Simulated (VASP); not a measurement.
All values below come from PBE GGA, VASP's PBE PAW potentials (set 64) (plane waves; VASP 6.6.1).

The input files of a VASP run:

POSCAR:
```
CdSe
1
    2.1669120000    -3.7407250000     0.0000000000
    2.1669120000     3.7407250000     0.0000000000
    0.0000000000     0.0000000000     7.1879720000
Cd Se
2 2
Direct
  0.6666670000   0.3333330000   0.5000000000
  0.3333330000   0.6666670000   0.0000000000
  0.6666670000   0.3333330000   0.8760000000
  0.3423490000   0.6756830000   0.3760000000
```

### INCAR
```
LREAL = .FALSE.
ALGO = Normal   # blocked Davidson
LASPH = .TRUE.   # aspherical one-centre terms
KSPACING = 0.3
PREC = Accurate
ENCUT = 400   # plane-wave cut-off (eV)
LCHARG = .FALSE.
ISIF = 2
SIGMA = 0.05
ISMEAR = 0   # Gaussian
GGA = PE   # PBE
LMAXMIX = 4
KGAMMA = .FALSE.
SYSTEM = CdSe
EDIFF = 1E-6
NELM = 100   # most electronic steps
LWAVE = .FALSE.
```

POTCAR, in this order: Cd Se (PBE.64 set). Program: vasp_std.

The run wrote:

**OUTCAR**
```
 ion  position               nearest neighbor table
   1  0.667  0.333  0.500-   4 2.62   4 2.65   4 2.69   3 2.70
   2  0.333  0.667  0.000-   3 2.65   3 2.65   3 2.65   4 2.70
   3  0.667  0.333  0.876-   2 2.65   2 2.65   2 2.65   1 2.70
   4  0.342  0.676  0.376-   1 2.62   1 2.65   1 2.69   2 2.70
  LATTYP: Found a base centered orthorhombic cell.
 ALAT       =     4.3338240000
 B/A-ratio  =     1.7262929921
 C/A-ratio  =     1.6585749675
 Subroutine PRICEL returns:
 Original cell was already a primitive cell.
 Subroutine GETGRP returns: Found  1 space group operations
The static configuration has the point symmetry C_1 .
The dynamic configuration has the point symmetry C_1 .
 Subroutine INISYM returns: Found  1 space group operations
 Subroutine IBZKPT returns following result:
 Found     54 irreducible k-points:

 Following reciprocal coordinates:
            Coordinates               Weight
  0.083333  0.083333  0.000000      2.000000
  0.250000  0.083333  0.000000      2.000000
  0.083333  0.250000  0.000000      2.000000
  0.416667  0.083333  0.000000      2.000000
  0.083333  0.416667  0.000000      2.000000
 -0.416667  0.083333  0.000000      2.000000
  0.083333 -0.416667  0.000000      2.000000
 -0.250000  0.083333  0.000000      2.000000
  0.083333 -0.250000  0.000000      2.000000
 -0.083333  0.083333  0.000000      2.000000
  0.250000  0.250000  0.000000      2.000000
  0.416667  0.250000  0.000000      2.000000
  0.250000  0.416667  0.000000      2.000000
 -0.416667  0.250000  0.000000      2.000000
  0.250000 -0.416667  0.000000      2.000000
 -0.250000  0.250000  0.000000      2.000000
  0.416667  0.416667  0.000000      2.000000
 -0.416667  0.416667  0.000000      2.000000
  0.083333  0.083333  0.333333      2.000000
 -0.083333 -0.083333  0.333333      2.000000
  0.250000  0.083333  0.333333      2.000000
 -0.250000 -0.083333  0.333333      2.000000
  0.083333  0.250000 -0.333333      2.000000
 -0.083333 -0.250000 -0.333333      2.000000
  0.416667  0.083333  0.333333      2.000000
 -0.416667 -0.083333  0.333333      2.000000
  0.083333  0.416667 -0.333333      2.000000
 -0.083333 -0.416667 -0.333333      2.000000
 -0.416667  0.083333  0.333333      2.000000
  0.416667 -0.083333  0.333333      2.000000
  0.083333 -0.416667 -0.333333      2.000000
 -0.083333  0.416667 -0.333333      2.000000
 -0.250000  0.083333  0.333333      2.000000
  0.250000 -0.083333  0.333333      2.000000
  0.083333 -0.250000 -0.333333      2.000000
 -0.083333  0.250000 -0.333333      2.000000
 -0.083333  0.083333  0.333333      2.000000
  0.083333 -0.083333  0.333333      2.000000
  0.250000  0.250000  0.333333      2.000000
 -0.250000 -0.250000  0.333333      2.000000
   k-points           NKPTS =     54   k-points in BZ     NKDIM =     54   number of bands    NBANDS=     22
   number of dos      NEDOS =    301   number of ions     NIONS =      4
   total plane-waves  NPLWV =  37632
   dimension x,y,z NGX =    28 NGY =   28 NGZ =   48
   dimension x,y,z NGXF=    56 NGYF=   56 NGZF=   96
   ions per type =               2   2
   PREC   = accura    normal or accurate (medium, high low for compatibility)
   ISTART =      0    job   : 0-new  1-cont  2-samecut
   ICHARG =      2    charge: 1-file 2-atom 10-const
   ISPIN  =      1    spin polarized calculation?
   LNONCOLLINEAR =      F non collinear calculations
   LSORBIT =      F    spin-orbit coupling
   INIWAV =      1    electr: 0-lowe 1-rand  2-diag
   ENCUT  =  400.0 eV  29.40 Ry    5.42 a.u.   7.05  7.05 11.72*2*pi/ulx,y,z
   NELM   =    100;   NELMIN=  2; NELMDL= -5     # of ELM steps
...
```

### OSZICAR
```
       N       E                     dE             d eps       ncg     rms          rms(c)
DAV:   1     0.212109291375E+03    0.21211E+03   -0.15043E+04  2384   0.119E+03
DAV:   2    -0.544504775037E+00   -0.21265E+03   -0.20848E+03  2678   0.319E+02
DAV:   3    -0.116421862373E+02   -0.11098E+02   -0.11067E+02  2892   0.742E+01
DAV:   4    -0.117309824055E+02   -0.88796E-01   -0.88772E-01  2616   0.646E+00
DAV:   5    -0.117317525925E+02   -0.77019E-03   -0.77016E-03  2880   0.547E-01    0.861E+00
DAV:   6    -0.110011393599E+02    0.73061E+00   -0.16602E+00  2856   0.126E+01    0.672E+00
DAV:   7    -0.109697055650E+02    0.31434E-01   -0.59502E-01  2634   0.424E+00    0.259E+00
DAV:   8    -0.109675745709E+02    0.21310E-02   -0.67217E-02  2532   0.283E+00    0.374E-01
DAV:   9    -0.109674468940E+02    0.12768E-03   -0.99688E-03  2760   0.126E+00    0.123E-01
DAV:  10    -0.109675521574E+02   -0.10526E-03   -0.10261E-03  2610   0.389E-01    0.742E-02
DAV:  11    -0.109676686699E+02   -0.11651E-03   -0.27954E-04  2598   0.115E-01    0.212E-02
DAV:  12    -0.109676490990E+02    0.19571E-04   -0.10971E-04  2942   0.110E-01    0.824E-03
DAV:  13    -0.109676522005E+02   -0.31015E-05   -0.15598E-05  2496   0.280E-02    0.715E-03
DAV:  14    -0.109676520551E+02    0.14539E-06   -0.90287E-07  1998   0.525E-03
   1 F= -.10967652E+02 E0= -.10967652E+02  d E =-.113238E-15
```

**OUTCAR**
```
------------------------ aborting loop because EDIFF is reached ----------------------------------------
  FORCE on cell =-STRESS in cart. coord.  units (eV):
  Direction    XX          YY          ZZ          XY          YZ          ZX
  --------------------------------------------------------------------------------------
  Total        0.9828894      1.0980110     -0.0387529      0.2480475      0.0096318      0.1430599
  in kB       13.5139345     15.0967631     -0.5328214      3.4104519      0.1324288      1.9669585
  external PRESSURE =       9.3592921 kB  Pullay stress =       0.0000000 kB
  volume of cell :      116.53
      direct lattice vectors                 reciprocal lattice vectors
     2.166912000 -3.740725000  0.000000000     0.230743104 -0.133663929  0.000000000
     2.166912000  3.740725000  0.000000000     0.230743104  0.133663929  0.000000000
     0.000000000  0.000000000  7.187972000     0.000000000  0.000000000  0.139121299
  FREE ENERGIE OF THE ION-ELECTRON SYSTEM (eV)
  ---------------------------------------------------
  free  energy   TOTEN  =       -10.9676520551 eV

  energy  without entropy=      -10.9676520551  energy(sigma->0) =      -10.96765206
```
(Selected blocks of OUTCAR.)

File OUTCAR:
```
 val. band max:        0.6349879793   @ k =  -0.0833   0.0833   0.0000

 cond. band min:       1.8451047792   @ k =  -0.0833   0.0833   0.0000


 Fermi energy:         0.9049877778

 k-point     1 :       0.0833    0.0833    0.0000
  band No.  band energies     occupation
      1     -11.6796      2.00000
      2     -11.3781      2.00000
      3      -7.1280      2.00000
      4      -7.1167      2.00000
      5      -7.0923      2.00000
      6      -7.0646      2.00000
      7      -7.0498      2.00000
      8      -6.8442      2.00000
      9      -6.8354      2.00000
     10      -6.7996      2.00000
     11      -6.7784      2.00000
     12      -6.5137      2.00000
     13      -3.3785      2.00000
     14      -0.7614      2.00000
     15      -0.5725      2.00000
     16      -0.1882      2.00000
     17       0.4703      2.00000
     18       0.5185      2.00000
     19       2.3895      0.00000
     20       3.7280      0.00000
     21       6.0581      0.00000
     22       6.7544      0.00000

 k-point     2 :       0.2500    0.0833    0.0000
  band No.  band energies     occupation
      1     -11.5276      2.00000
      2     -11.3153      2.00000
      3      -7.0906      2.00000
      4      -7.0774      2.00000
      5      -6.9990      2.00000
      6      -6.9821      2.00000
      7      -6.9143      2.00000
      8      -6.8643      2.00000
      9      -6.8255      2.00000
     10      -6.8122      2.00000
     11      -6.7649      2.00000
     12      -6.4290      2.00000
     13      -3.1626      2.00000
     14      -2.0133      2.00000
     15      -1.6855      2.00000
     16      -0.8253      2.00000
     17       0.0359      2.00000
     18       0.0878      2.00000
     19       3.5064      0.00000
     20       4.4477      0.00000
     21       5.7222      0.00000
     22       6.3915      0.00000

 k-point     3 :       0.0833    0.2500    0.0000
  band No.  band energies     occupation
      1     -11.5249      2.00000
...
```

The compound is CdSe in the wurtzite structure. The cell was not relaxed at this level; it is slightly strained from hexagonal, and one Se atom is displaced from its ideal site. The shifted k-mesh misses Γ, where wurtzite CdSe has its direct gap, so the band edges printed above are those of the mesh only and overestimate the PBE gap. The run is one of a series of settings (KGAMMA = .FALSE., KSPACING = 0.3, KPOINTS file removed against the base run), some of them coarse on purpose.
